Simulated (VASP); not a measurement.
# GdBi (Cmmm) in VASP: single point with PBEsol

Aim: the single point of GdBi with PBEsol.

Program: VASP 6.6.1. These are calculated values, not measurements. Logs are shortened: lines on timing, memory, paths and dates and some standing lists are left out, and cuts for length are marked.

### 1 The cell of the first run

Symmetry: Cmmm, No. 65, orthorhombic system. Conventional cell: a = 5.422 Å, b = 5.476 Å, c = 3.853 Å, α = 90.00°, β = 90.00°, γ = 90.00°. Gd (site symmetry mmm) has 8 Bi at 3.33 to 3.35 Å and 6 Gd at 3.85 Å within 4.4 Å. Within 4.4 Å of Bi (site symmetry mmm) lie 8 Gd at 3.33 to 3.35 Å and 6 Bi at 3.85 Å.

### 2 Single point, PBEsol, collinear spin, ferromagnetic start

The input, INCAR:

```
  PREC = Accurate
  ENCUT = 520
  EDIFF = 1E-6
  ISMEAR = 0
  SIGMA = 0.05
  LREAL = F
  LASPH = T
  NELM = 150
  ALGO = Normal
  ISIF = 2
  LWAVE = F
  LCHARG = F
  ISPIN = 2
  MAGMOM = 7.79 0
  LORBIT = 11
  LMAXMIX = 6
  GGA = PS
  NBANDS = 28
```

The input, KPOINTS:

```
regular mesh
0
Gamma
  8 8 8
```

The input, POSCAR:

```
GdBi
1.0
    3.8529650145     -0.0192648251      0.0000000000
   -0.0192648251      3.8529650145      0.0000000000
    0.0000000000      0.0000000000      3.8529650145
Gd Bi
1 1
Direct
    0.0000000000      0.0000000000      0.0000000000
    0.5000000000      0.5000000000      0.5000000000
```

Potentials or basis: VASP PAW PBE potentials, release 64 (Gd, Bi_d).

The run is started by

```bash
> cat potpaw_PBE.64/Gd/POTCAR potpaw_PBE.64/Bi_d/POTCAR > POTCAR
> mpirun -np 1 vasp_std > vasp.out
```

OUTCAR:

```text
PREC = Accurate
   ENCUT = 520
   EDIFF = 1E-6
   ISMEAR = 0
   LREAL = F
   LASPH = T
   NELM = 150
   ISIF = 2
   ISPIN = 2
   LORBIT = 11
   GGA = PS

 ion  position               nearest neighbor table
   1  0.000  0.000  0.000-   2 3.33   2 3.33   2 3.33   2 3.33   2 3.35   2 3.35   2 3.35   2 3.35

   2  0.500  0.500  0.500-   1 3.33   1 3.33   1 3.33   1 3.33   1 3.35   1 3.35   1 3.35   1 3.35

  LATTYP: Found a base centered orthorhombic cell.
 ALAT       =     5.4216708019
 B/A-ratio  =     1.0100502513
 C/A-ratio  =     0.7106600816

  Lattice vectors:

 A1 = (   3.8529650145,  -0.0192648251,   0.0000000000)
 A2 = (  -0.0192648251,   3.8529650145,   0.0000000000)
 A3 = (   0.0000000000,   0.0000000000,   3.8529650145)

Analysis of symmetry for initial positions (statically):
=====================================================================
 Subroutine PRICEL returns:
 Original cell was already a primitive cell.

 Routine SETGRP: Setting up the symmetry group for a
 base centered orthorhombic supercell.

 Subroutine GETGRP returns: Found  8 space group operations
 (whereof  8 operations were pure point group operations)
 out of a pool of  8 trial point group operations.

The static configuration has the point symmetry D_2h.

Analysis of symmetry for dynamics (positions and initial velocities):
=====================================================================
 Subroutine PRICEL returns:
 Original cell was already a primitive cell.

 Routine SETGRP: Setting up the symmetry group for a
 base centered orthorhombic supercell.

 Subroutine GETGRP returns: Found  8 space group operations
 (whereof  8 operations were pure point group operations)
 out of a pool of  8 trial point group operations.

The dynamic configuration has the point symmetry D_2h.

Analysis of structural, dynamic, and magnetic symmetry:
=====================================================================
 Subroutine PRICEL returns:
 Original cell was already a primitive cell.

 Routine SETGRP: Setting up the symmetry group for a
 base centered orthorhombic supercell.

 Subroutine GETGRP returns: Found  8 space group operations
 (whereof  8 operations were pure point group operations)
 out of a pool of  8 trial point group operations.

The overall configuration has the point symmetry D_2h.

 Subroutine INISYM returns: Found  8 space group operations
 (whereof  8 operations are pure point group operations),
 and found     1 'primitive' translations

----------------------------------------------------------------------------------------

                                     Primitive cell

  volume of cell :      57.1971

  direct lattice vectors                    reciprocal lattice vectors
     3.852965015 -0.019264825  0.000000000     0.259546868  0.001297734  0.000000000
    -0.019264825  3.852965015  0.000000000     0.001297734  0.259546868  0.000000000
     0.000000000  0.000000000  3.852965015     0.000000000  0.000000000  0.259540379

  length of vectors
     3.853013176  3.853013176  3.852965015     0.259550112  0.259550112  0.259540379

  position of ions in fractional coordinates (direct lattice)
     0.000000000  0.000000000  0.000000000
     0.500000000  0.500000000  0.500000000

  ion indices of the primitive-cell ions
   primitive index   ion index
                 1           1
                 2           2

----------------------------------------------------------------------------------------

 KPOINTS: regular mesh

Automatic generation of k-mesh.
 Grid dimensions read from file:
 generate k-points for:    8    8    8

 Generating k-lattice:

  Cartesian coordinates                     Fractional coordinates (reciprocal lattice)
     0.032443358  0.000162217  0.000000000     0.125000000  0.000000000  0.000000000
     0.000162217  0.032443358  0.000000000     0.000000000  0.125000000  0.000000000
     0.000000000  0.000000000  0.032442547     0.000000000  0.000000000  0.125000000

  Length of vectors
     0.032443764  0.032443764  0.032442547

  Shift w.r.t. Gamma in fractional coordinates (k-lattice)
     0.000000000  0.000000000  0.000000000

 Subroutine IBZKPT returns following result:
 ===========================================

 Found    105 irreducible k-points:

 Following reciprocal coordinates:
            Coordinates               Weight
  0.000000  0.000000  0.000000      1.000000
  0.125000 -0.000000  0.000000      4.000000
  0.250000 -0.000000  0.000000      4.000000
  0.375000 -0.000000  0.000000      4.000000
  0.500000 -0.000000  0.000000      2.000000
  0.125000  0.125000  0.000000      2.000000
[... 16 lines left out ...]
  0.125000 -0.000000  0.125000      8.000000
  0.250000 -0.000000  0.125000      8.000000
 [... further k-points ...]
   k-points           NKPTS =    105   k-points in BZ     NKDIM =    105   number of bands    NBANDS=     28
   number of dos      NEDOS =    301   number of ions     NIONS =      2
   total plane-waves  NPLWV =  27000
   dimension x,y,z NGX =    30 NGY =   30 NGZ =   30
   dimension x,y,z NGXF=    60 NGYF=   60 NGZF=   60
   ions per type =               1   1
   NGX,Y,Z   is equivalent  to a cutoff of  12.94, 12.94, 12.94 a.u.
   NGXF,Y,Z  is equivalent  to a cutoff of  25.89, 25.89, 25.89 a.u.
 SYSTEM =  unknown system
   PREC   = accura    normal or accurate (medium, high low for compatibility)
   ISTART =      0    job   : 0-new  1-cont  2-samecut
   ICHARG =      2    charge: 1-file 2-atom 10-const
   ISPIN  =      2    spin polarized calculation?
   LNONCOLLINEAR =      F non collinear calculations
   LSORBIT =      F    spin-orbit coupling
   LASPH  =      T    aspherical Exc in radial PAW
   ENCUT  =  520.0 eV  38.22 Ry    6.18 a.u.   7.16  7.16  7.16*2*pi/ulx,y,z
   NELM   =    150;   NELMIN=  2; NELMDL= -5     # of ELM steps
   EDIFF  = 0.1E-05   stopping-criterion for ELM
   LREAL  =      F    real-space projection
   EDIFFG = 0.1E-04   stopping-criterion for IOM
   NSW    =      0    number of steps for IOM
   IBRION =     -1    ionic relax: 0-MD 1-quasi-New 2-CG
   NFREE  =      0    steps in history (QN), initial steepest desc. (CG)
   ISIF   =      2    stress and relaxation
   ISYM   =      2    0-nonsym 1-usesym 2-fastsym
   POTIM  = 0.5000    time-step for ionic-motion
   TEBEG  =    0.0;   TEEND  =   0.0 temperature during run
   PSTRESS=    0.0 pullay stress
   NELECT =      33.0000    total number of electrons
   NUPDOWN=      -1.0000    fix difference up-down
   EMIN   =  10.00;   EMAX   =-10.00  energy-range for DOS
   EFERMI =   0.00;   METHOD = LEGACY
   ISMEAR =     0;   SIGMA  =   0.05  broadening in eV -4-tet -1-fermi 0-gaus
   EFERMI_NEDOS =   21; number of points for ismear=-14 and -15
   IALGO  =     38    algorithm
   IMIX   =      4    mixing-type and parameters
     AMIX     =   0.40;   BMIX     =  1.00
     AMIX_MAG =   1.60;   BMIX_MAG =  1.00
  volume/ion in A,a.u.               =      28.60       192.99
  Fermi-wavevector in a.u.,A,eV,Ry     =   1.362871  2.575452 25.271691  1.857417
  Thomas-Fermi vector in A             =   2.489323
   LORBIT       =     11    0 simple, 1 ext, 2 COOP (PROOUT), +10 PAW based schemes
   GGA     = PS    functional components
   LHFCALC =     F    Hartree Fock is set to
   AEXX    =    0.0000 exact exchange contribution
   IVDW    =     0    specifies the selected vdW correction
   LEPSILON=     F    determine dielectric tensor
   LRPA    =     F    only Hartree local field effects (RPA)
 spin polarized calculation
 Gauss-broadening in eV      SIGMA  =   0.05
  energy-cutoff  :      520.00
  volume of cell :       57.20
 maximum number of plane-waves:      1568
 NGX is ok and might be reduce to    30
   NGX = 15   NGY = 15   NGZ = 15

 number of electron      32.9999997 magnetization       7.2212078

 Free energy of the ion-electron system (eV)
  ---------------------------------------------------
  ext. energy  EPLUGINS =         0.00000000
  ---------------------------------------------------
  free energy    TOTEN  =       -17.83751772 eV

  energy without entropy =      -17.83301632  energy(sigma->0) =      -17.83526702

 E-fermi :   6.1420     XC(G=0): -10.7750

 val. band max:        6.1414218721   @ k =   0.3750   0.2500   0.0000
 cond. band min:       6.1464222652   @ k =   0.3750  -0.0000   0.2500
 fundamental gap:      0.0050003930
 Fermi energy:         6.1419858185

 spin component 1

 k-point     1 :       0.0000    0.0000    0.0000
  band No.  band energies     occupation
      1     -39.0957      1.00000
      2     -16.4574      1.00000
      3     -16.4550      1.00000
      4     -16.4526      1.00000
      5     -15.9574      1.00000
      6     -15.9571      1.00000
[... 20 lines left out ...]
     27      15.5710      0.00000
     28      15.5722      0.00000

 k-point     2 :       0.1250   -0.0000    0.0000
  band No.  band energies     occupation
      1     -39.0944      1.00000
      2     -16.4950      1.00000
      3     -16.4665      1.00000
      4     -16.4663      1.00000
      5     -15.9567      1.00000
      6     -15.9445      1.00000
[... 20 lines left out ...]
     27      14.4492      0.00000
     28      15.9533      0.00000

 k-point     3 :       0.2500   -0.0000    0.0000
  band No.  band energies     occupation
      1     -39.0911      1.00000
      2     -16.5873      1.00000
      3     -16.4925      1.00000
      4     -16.4924      1.00000
      5     -15.9554      1.00000
      6     -15.9235      1.00000
[... 20 lines left out ...]
     27      13.1068      0.00000
     28      16.6541      0.00000

 k-point     4 :       0.3750   -0.0000    0.0000
  band No.  band energies     occupation
      1     -39.0877      1.00000
      2     -16.6759      1.00000
      3     -16.5161      1.00000
      4     -16.5160      1.00000
      5     -15.9542      1.00000
      6     -15.9227      1.00000
[... 578 lines left out ...]
     27      14.4491      0.00000
     28      15.9549      0.00000

 k-point    23 :       0.1250   -0.0000    0.1250
  band No.  band energies     occupation
      1     -39.0930      1.00000
      2     -16.5161      1.00000
      3     -16.4880      1.00000
      4     -16.4731      1.00000
      5     -15.9512      1.00000
      6     -15.9391      1.00000
[... 20 lines left out ...]
     27      14.4473      0.00000
     28      15.4074      0.00000

 k-point    24 :       0.2500   -0.0000    0.1250
  band No.  band energies     occupation
      1     -39.0897      1.00000
      2     -16.5908      1.00000
      3     -16.5142      1.00000
      4     -16.4895      1.00000
      5     -15.9490      1.00000
      6     -15.9276      1.00000
[... 20 lines left out ...]
     27      13.5357      0.00000
     28      15.1280      0.00000

 [... further k-points ...]

 spin component 2

 k-point     1 :       0.0000    0.0000    0.0000
  band No.  band energies     occupation
      1     -35.9569      1.00000
      2     -15.9730      1.00000
      3     -15.9726      1.00000
      4     -15.9394      1.00000
      5     -15.9381      1.00000
      6     -15.9376      1.00000
[... 20 lines left out ...]
     27      16.0060      0.00000
     28      16.0075      0.00000

 k-point     2 :       0.1250   -0.0000    0.0000
  band No.  band energies     occupation
      1     -35.9551      1.00000
      2     -15.9725      1.00000
      3     -15.9650      1.00000
      4     -15.9460      1.00000
      5     -15.9454      1.00000
      6     -15.9381      1.00000
[... 20 lines left out ...]
     27      14.8406      0.00000
     28      16.3621      0.00000

 k-point     3 :       0.2500   -0.0000    0.0000
  band No.  band energies     occupation
      1     -35.9508      1.00000
      2     -15.9723      1.00000
      3     -15.9635      1.00000
      4     -15.9623      1.00000
      5     -15.9463      1.00000
      6     -15.9374      1.00000
[... 20 lines left out ...]
     27      13.4612      0.00000
     28      17.1116      0.00000

 k-point     4 :       0.3750   -0.0000    0.0000
  band No.  band energies     occupation
      1     -35.9465      1.00000
      2     -15.9818      1.00000
      3     -15.9807      1.00000
      4     -15.9688      1.00000
      5     -15.9366      1.00000
      6     -15.9286      1.00000
[... 578 lines left out ...]
     27      14.8404      0.00000
     28      16.3638      0.00000

 k-point    23 :       0.1250   -0.0000    0.1250
  band No.  band energies     occupation
      1     -35.9533      1.00000
      2     -15.9684      1.00000
      3     -15.9610      1.00000
      4     -15.9518      1.00000
      5     -15.9483      1.00000
      6     -15.9407      1.00000
[... 20 lines left out ...]
     27      14.8431      0.00000
     28      15.7732      0.00000

 k-point    24 :       0.2500   -0.0000    0.1250
  band No.  band energies     occupation
      1     -35.9491      1.00000
      2     -15.9693      1.00000
      3     -15.9653      1.00000
      4     -15.9600      1.00000
      5     -15.9426      1.00000
      6     -15.9409      1.00000
[... 20 lines left out ...]
     27      13.8848      0.00000
     28      15.6169      0.00000

 [... further k-points ...]
[... 5 lines left out ...]
  --------------------------------------------------------------------------------------
  -------------------------------------------------------------------------------------
  Total        0.0065620      0.0065620      0.0131096     -0.0795578      0.0000000      0.0000000
  in kB        0.1838102      0.1838102      0.3672206     -2.2285339      0.0000000      0.0000000
  external PRESSURE =       0.2449470 kB  Pullay stress =       0.0000000 kB

 VOLUME and BASIS-vectors are now :
 -----------------------------------------------------------------------------
  energy-cutoff  :      520.00
  volume of cell :       57.20
      direct lattice vectors                 reciprocal lattice vectors
     3.852965015 -0.019264825  0.000000000     0.259546868  0.001297734  0.000000000
    -0.019264825  3.852965015  0.000000000     0.001297734  0.259546868  0.000000000
     0.000000000  0.000000000  3.852965015     0.000000000  0.000000000  0.259540379

 POSITION                                       TOTAL-FORCE (eV/Angst)
 -----------------------------------------------------------------------------------
      0.00000      0.00000      0.00000        -0.000000      0.000000      0.000000
      1.91685      1.91685      1.92648         0.000000      0.000000      0.000000
 -----------------------------------------------------------------------------------
    total drift:                                0.000000      0.000000      0.000000

  FREE ENERGIE OF THE ION-ELECTRON SYSTEM (eV)
  ---------------------------------------------------
  free  energy   TOTEN  =       -17.8375177178 eV

  energy  without entropy=      -17.8330163179  energy(sigma->0) =      -17.83526702

 total charge

# of ion       s       p       d       f       tot
--------------------------------------------------
    1        2.030   5.572   0.533   7.061  15.196
    2        1.451   1.629   9.899   0.000  12.979
--------------------------------------------------
tot          3.481   7.201  10.432   7.061  28.175

 magnetization (x)

# of ion       s       p       d       f       tot
--------------------------------------------------
    1        0.004  -0.069   0.177   6.732   6.843
    2       -0.002  -0.074   0.007   0.000  -0.069
--------------------------------------------------
tot          0.002  -0.143   0.184   6.732   6.774
```

Run time: 13 min. Hardware: 1 thread of Intel Xeon Platinum 8259CL at 2.50GHz (Skylake/Cascade Lake), shared host; peak memory 0.41 GiB.

Results:

```
Free energy                                           : -17.8375 eV
Pressure                                              : 0.0 GPa
Net moment                                            : 7.22 μB per cell
Site moments                                          : Gd +6.84; Bi -0.07 μB
Valence electrons inside the program's atomic spheres : Gd 15.20; Bi 12.98
```

Caveat: the PAW data sets were made with another functional, which shifts forces and pressure a little; spin-orbit coupling is left out, which moves the levels of the heavy elements; semilocal functionals describe open f shells poorly, which spoils levels, moments and volumes.
